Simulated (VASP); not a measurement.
# BeCu3TeBr3 (Pm) in VASP: notebook

BeCu3TeBr3 is run at these levels: PBE; tasks: relaxation of cell and atoms, single point.

Everything below comes from runs of VASP 6.6.1. Logs are shortened: lines on timing, memory, paths and dates and some standing lists are left out, and cuts for length are marked.

### Step 1. The cell of the first run

Symmetry: Pm, No. 6, monoclinic system. Conventional cell: a = 4.129 Å, b = 4.012 Å, c = 11.356 Å, α = 90.00°, β = 90.00°, γ = 90.00°. Within 2.9 Å of Be (site symmetry m) lie 2 Br at 2.20 to 2.79 Å and 2 Te at 2.38 Å. Within 3.2 Å of Br (site symmetry m) lie 4 Cu at 2.44 to 2.56 Å. Within 3.2 Å of Br (site symmetry m) lie 4 Cu at 2.45 to 2.53 Å. Within 2.9 Å of Br (site symmetry m) lie 2 Be at 2.20 to 2.79 Å and 2 Cu at 2.51 Å. Cu (site symmetry m) has 2 Te at 2.52 Å and 2 Br at 2.56 Å within 3.3 Å. Within 3.2 Å of Cu (site symmetry m) lie 4 Br at 2.44 to 2.53 Å. Cu (site symmetry m) has 4 Br at 2.45 to 2.51 Å within 3.2 Å. Within 3.1 Å of Te (site symmetry m) lie 2 Be at 2.38 Å and 2 Cu at 2.52 Å.

### Step 2. Relaxation of cell and atoms, PBE

File INCAR:

```
SYSTEM = BeCu3TeBr3
PREC = Accurate
ENCUT = 600
EDIFF = 1E-7
ISMEAR = 0
SIGMA = 0.01
LREAL = .False.
LASPH = .True.
NELM = 80
ALGO = Normal
ISIF = 3
LWAVE = .False.
LCHARG = .False.
GGA = PE
IBRION = 2
NSW = 100
EDIFFG = -0.002
KPAR = 4
```

File KPOINTS:

```
Automatic mesh
0
Gamma
  8 8 4
  0 0 0
```

File POSCAR:

```
BeCu3TeBr3
1.0
    2.8365710433      2.8365710433      0.0000000000
   -2.9198783072      2.9198783072      0.0000000000
    0.0000000000      0.0000000000     11.3558718091
Be Br Cu Te
1 3 3 1
Direct
    0.0000000000      0.0774943837      0.0041053265
    0.0000000000      0.4999519430      0.3818660114
    0.5000000000     -0.0016884326      0.6320044287
    0.0000000000      0.4920289470      0.8820627585
    0.5000000000      0.5005313934      0.2411571007
    0.0000000000      0.0001233284      0.4962096554
    0.5000000000      0.4993966462      0.7485152852
    0.5000000000      0.0005800445      0.1140794336
```

Potentials or basis: VASP PAW PBE potentials, release 64 (Be, Br, Cu, Te).

The run is started by

```bash
> cat potpaw_PBE.64/Be/POTCAR potpaw_PBE.64/Br/POTCAR potpaw_PBE.64/Cu/POTCAR potpaw_PBE.64/Te/POTCAR > POTCAR
> mpirun -np 4 vasp_std > vasp.out
```

OUTCAR:

```text
SYSTEM = BeCu3TeBr3
   PREC = Accurate
   ENCUT = 600
   EDIFF = 1E-7
   ISMEAR = 0
   LREAL = .False.
   LASPH = .True.
   NELM = 80
   ISIF = 3
   GGA = PE
   IBRION = 2
   NSW = 100
   EDIFFG = -0.002

 ion  position               nearest neighbor table
   1  0.000  0.077  0.004-   4 2.20   8 2.38   8 2.38
   2  0.000  0.500  0.382-   6 2.44   6 2.44   5 2.56   5 2.56
   3  0.500  0.998  0.632-   7 2.45   7 2.46   6 2.53   6 2.53
   4  0.000  0.492  0.882-   1 2.20   7 2.51   7 2.51
   5  0.500  0.501  0.241-   8 2.52   8 2.52   2 2.56   2 2.56
   6  0.000  0.000  0.496-   2 2.44   2 2.44   3 2.53   3 2.53
   7  0.500  0.499  0.749-   3 2.45   3 2.46   4 2.51   4 2.51
   8  0.500  0.001  0.114-   1 2.38   1 2.38   5 2.52   5 2.52

  LATTYP: Found a simple orthorhombic cell.
 ALAT       =     4.0115172401
 B/A-ratio  =     1.0293690031
 C/A-ratio  =     2.8308171521

  Lattice vectors:

 A1 = (   2.8365710433,   2.8365710433,   0.0000000000)
 A2 = (  -2.9198783072,   2.9198783072,   0.0000000000)
 A3 = (   0.0000000000,   0.0000000000,  11.3558718091)

Analysis of symmetry for initial positions (statically):
=====================================================================
 Subroutine PRICEL returns:
 Original cell was already a primitive cell.

 Routine SETGRP: Setting up the symmetry group for a
 simple orthorhombic supercell.

 Subroutine GETGRP returns: Found  2 space group operations
 (whereof  2 operations were pure point group operations)
 out of a pool of  8 trial point group operations.

The static configuration has the point symmetry C_1h.

Analysis of symmetry for dynamics (positions and initial velocities):
=====================================================================
 Subroutine PRICEL returns:
 Original cell was already a primitive cell.

 Routine SETGRP: Setting up the symmetry group for a
 simple orthorhombic supercell.

 Subroutine GETGRP returns: Found  2 space group operations
 (whereof  2 operations were pure point group operations)
 out of a pool of  8 trial point group operations.

The dynamic configuration has the point symmetry C_1h.

 Subroutine INISYM returns: Found  2 space group operations
 (whereof  2 operations are pure point group operations),
 and found     1 'primitive' translations

----------------------------------------------------------------------------------------

[... 119 lines left out ...]
   ISMEAR =     0;   SIGMA  =   0.01  broadening in eV -4-tet -1-fermi 0-gaus
   EFERMI_NEDOS =   21; number of points for ismear=-14 and -15
   IALGO  =     38    algorithm
   IMIX   =      4    mixing-type and parameters
     AMIX     =   0.40;   BMIX     =  1.00
     AMIX_MAG =   1.60;   BMIX_MAG =  1.00
  volume/ion in A,a.u.               =      23.51       158.68
  Fermi-wavevector in a.u.,A,eV,Ry     =   1.130843  2.136984 17.399220  1.278807
  Thomas-Fermi vector in A             =   2.267541
   LORBIT       =      0    0 simple, 1 ext, 2 COOP (PROOUT), +10 PAW based schemes
   GGA     = PE    functional components
   LHFCALC =     F    Hartree Fock is set to
   AEXX    =    0.0000 exact exchange contribution
   IVDW    =     0    specifies the selected vdW correction
   LEPSILON=     F    determine dielectric tensor
   LRPA    =     F    only Hartree local field effects (RPA)
 conjugate gradient relaxation of ions
 non-spin polarized calculation
 Gauss-broadening in eV      SIGMA  =   0.01
  energy-cutoff  :      600.00
  volume of cell :      188.11
 maximum number of plane-waves:      6326
   NGX = 17   NGY = 17   NGZ = 45

--------------------------------------- Ionic step        1  -------------------------------------------

 number of electron      62.0000020 magnetization

 Free energy of the ion-electron system (eV)
  ---------------------------------------------------
  ext. energy  EPLUGINS =         0.00000000
  ---------------------------------------------------
  free energy    TOTEN  =       -25.04765307 eV

  energy without entropy =      -25.04765307  energy(sigma->0) =      -25.04765307

------------------------ aborting loop because EDIFF is reached ----------------------------------------

  FORCE on cell =-STRESS in cart. coord.  units (eV):
  Direction    XX          YY          ZZ          XY          YZ          ZX
  --------------------------------------------------------------------------------------
  -------------------------------------------------------------------------------------
  Total        0.5022552      0.5022552      0.2338064     -0.6624292      0.3537548     -0.3537544
  in kB        4.2778559      4.2778559      1.9913983     -5.6421052      3.0130336     -3.0130304
  external PRESSURE =       3.5157034 kB  Pullay stress =       0.0000000 kB
[... 107 lines left out ...]
  FREE ENERGIE OF THE ION-ELECTRON SYSTEM (eV)
  ---------------------------------------------------
  free  energy   TOTEN  =       -25.0665088664 eV

  energy  without entropy=      -25.0665088664  energy(sigma->0) =      -25.06650887

[... ionic steps 4 to 50 ...]

--------------------------------------- Ionic step       51  -------------------------------------------

 number of electron      62.0000012 magnetization

------------------------ aborting loop because EDIFF is reached ----------------------------------------
[... 79 lines left out ...]
--------------------------------------- Ionic step       53  -------------------------------------------

 number of electron      62.0000012 magnetization

 Free energy of the ion-electron system (eV)
  ---------------------------------------------------
  ext. energy  EPLUGINS =         0.00000000
  ---------------------------------------------------
  free energy    TOTEN  =       -25.14106696 eV

  energy without entropy =      -25.14106696  energy(sigma->0) =      -25.14106696

 E-fermi :   3.3847     XC(G=0):  -8.8187

 val. band max:        3.3154051241   @ k =   0.5000   0.0000   0.5000
 cond. band min:       4.1103041970   @ k =   0.0000   0.0000   0.0000
 fundamental gap:      0.7948990729
 Fermi energy:         3.3846663296

 k-point     1 :       0.0000    0.0000    0.0000
  band No.  band energies     occupation
      1     -13.2184      2.00000
      2     -12.9066      2.00000
      3     -12.5975      2.00000
      4      -8.3349      2.00000
      5      -2.8361      2.00000
      6      -1.9908      2.00000
[... 949 lines left out ...]
     36       7.5237      0.00000
     37       7.7798      0.00000

 [... further k-points ...]
[... 5 lines left out ...]
  --------------------------------------------------------------------------------------
  -------------------------------------------------------------------------------------
  Total       -0.0113035     -0.0113035     -0.0126467     -0.0077629     -0.0040106      0.0040122
  in kB       -0.0930712     -0.0930712     -0.1041315     -0.0639186     -0.0330231      0.0330358
  external PRESSURE =      -0.0967580 kB  Pullay stress =       0.0000000 kB
[... 23 lines left out ...]
  FREE ENERGIE OF THE ION-ELECTRON SYSTEM (eV)
  ---------------------------------------------------
  free  energy   TOTEN  =       -25.1410669606 eV

  energy  without entropy=      -25.1410669606  energy(sigma->0) =      -25.14106696

 reached required accuracy - stopping structural energy minimisation
```

CONTCAR:

```text
BeCu3TeBr3
   1.00000000000000
     2.8356506897842313    2.8356506897842313    0.0000000000000000
    -3.0148801780507983    3.0148801780507983    0.1117074154293035
    -0.2152488451363133    0.2152488451363133   11.3882718856115694
  Be              Br              Cu              Te
     1     3     3     1
Direct
     0.0000000000000000    0.1635514348559943    0.0226901313746457
     0.0000000000000000    0.5007669743364450    0.3845966595369144
     0.5000000000000000    0.9629515034471966    0.6281781591819160
     0.0000000000000000    0.4763016909543067    0.8695423187104013
     0.5000000000000000    0.5101265043171325    0.2426726181519854
     0.0000000000000000    0.9861937897520556    0.4926401773838353
     0.5000000000000000    0.4403751917895237    0.7382592999052144
     0.5000000000000000    0.0281511641473466    0.1214206357550874

  0.00000000E+00  0.00000000E+00  0.00000000E+00
  0.00000000E+00  0.00000000E+00  0.00000000E+00
  0.00000000E+00  0.00000000E+00  0.00000000E+00
  0.00000000E+00  0.00000000E+00  0.00000000E+00
  0.00000000E+00  0.00000000E+00  0.00000000E+00
  0.00000000E+00  0.00000000E+00  0.00000000E+00
  0.00000000E+00  0.00000000E+00  0.00000000E+00
  0.00000000E+00  0.00000000E+00  0.00000000E+00
```

Wall time 64 min (4 MPI ranks of Intel Xeon 6975P-C (Granite Rapids), shared host); peak memory 0.91 GiB.

Results:

```yaml
Free_energy: -25.1411 eV
Relaxed_volume: 24.32 Å³/atom
Relaxed_cell: a = 4.010 Å, b = 4.265 Å, c = 11.392 Å, α = 86.97°, β = 90.00°, γ = 90.00°
Space_group_after_relaxing_to_0.1_Å: Pm (No. 6)
Energy_gained_by_relaxing: 11.7 meV/atom
Ionic_steps: 53
Pressure_after_relaxing: 0.0 GPa
Band_gap_on_the_k_mesh: 0.79 eV (least direct gap 0.89 eV)
```

Step by step:
```csv
step,energy change (eV),largest force (eV/Å),pressure (GPa),volume (Å³)
1,0.0000,0.4109,0.35,188.11
3,-0.0189,0.1713,-0.12,190.37
5,-0.0330,0.2009,0.27,189.94
7,-0.0479,0.1857,-0.22,192.98
9,-0.0528,0.1847,-0.26,193.66
11,-0.0607,0.3041,0.14,194.16
13,-0.0716,0.1227,0.00,194.02
15,-0.0808,0.0946,0.01,194.19
17,-0.0854,0.0647,-0.04,194.39
19,-0.0869,0.0594,0.04,193.98
21,-0.0884,0.0606,0.02,194.09
23,-0.0900,0.0938,-0.06,194.32
25,-0.0908,0.0634,0.14,193.77
27,-0.0922,0.0266,0.02,194.18
29,-0.0927,0.0226,-0.02,194.45
31,-0.0930,0.0265,0.00,194.28
33,-0.0932,0.0100,0.03,194.28
35,-0.0932,0.0137,-0.05,194.65
37,-0.0932,0.0115,-0.03,194.54
39,-0.0933,0.0161,0.00,194.44
41,-0.0933,0.0069,0.00,194.42
43,-0.0934,0.0079,0.00,194.48
45,-0.0934,0.0047,0.01,194.46
47,-0.0934,0.0062,0.01,194.50
49,-0.0934,0.0063,0.00,194.56
51,-0.0934,0.0031,0.00,194.57
53,-0.0934,0.0020,-0.01,194.58
```

Final structure:
```xyz
8
Lattice="2.8357 2.8357 0.0000 -3.0149 3.0149 0.1117 -0.2152 0.2152 11.3883" Properties=species:S:1:pos:R:3 pbc="T T T"
Be   -0.4980    0.4980    0.2767
Br   -1.5925    1.5925    4.4358
Br   -1.6206    4.4562    7.2614
Br   -1.6232    1.6232    9.9558
Cu   -0.1724    3.0080    2.8206
Cu   -3.0793    3.0793    5.7205
Cu   -0.0688    2.9044    8.4567
Te    1.3068    1.5288    1.3859
```

Levels at points of the mesh, in eV from the valence-band top:
| k point | band 29 | band 30 | band 31 | band 32 | band 33 | band 34 |
| --- | --- | --- | --- | --- | --- | --- |
| (0.00, 0.00, 0.00) | -0.36 | -0.33 | -0.10 | 0.79 | 2.26 | 2.58 |
| (0.50, 0.00, 0.00) | -0.70 | -0.55 | 0.00 | 1.81 | 2.25 | 2.72 |
| (0.00, 0.50, 0.00) | -0.81 | -0.72 | -0.66 | 2.00 | 2.76 | 3.13 |
| (0.50, 0.50, 0.00) | -1.21 | -1.14 | -1.06 | 1.45 | 3.12 | 3.22 |
| (0.00, 0.00, 0.50) | -0.50 | -0.47 | -0.18 | 1.41 | 2.10 | 2.52 |
| (0.50, 0.00, 0.50) | -0.74 | -0.70 | 0.00 | 2.01 | 2.52 | 2.65 |
| (0.00, 0.50, 0.50) | -0.88 | -0.72 | -0.66 | 2.39 | 2.93 | 3.00 |
| (0.50, 0.50, 0.50) | -1.21 | -1.07 | -1.07 | 1.61 | 3.36 | 3.42 |

Caveat: spin-orbit coupling is left out, which moves the levels of the heavy elements. A k mesh can miss the band edges.

(Continued in part 2 of 2.)
